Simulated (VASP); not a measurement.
Input:

```yaml
crystal:
  lattice:
    - [1.25272, 0.72326, 3.40078]
    - [-1.25272, 0.72326, 3.40078]
    - [0.00000, -1.44652, 3.40078]
  atoms:
    - { symbol: B, position: [0.99961, 0.99961, 0.99961] }
    - { symbol: N, position: [0.33282, 0.33282, 0.33282] }
```

Method: PBEsol GGA, VASP's PBE PAW potentials (set 64) (plane waves; VASP). Numerical set-up: 520 eV cut-off, 12×12×12 Γ-centred mesh, Gaussian smearing of 0.010 eV, potentials B N.

Q: Give the electronic dielectric tensor ε∞ (DFPT, local fields included).

A: 
```
4.76  0.00  0.00
0.00  4.76  0.00
0.00  0.00  2.60
```

Q: Give the Born effective charges.

A: 
```
atom   Z*xx   Z*yy   Z*zz   mean
----  -----  -----  -----  -----
B1     2.70   2.70   0.67   2.02
N2    -2.70  -2.70  -0.67  -2.02
```

The structure comes from a computed database's BN entry (R3m); how it stands against other phases isn't given here. It was relaxed first.
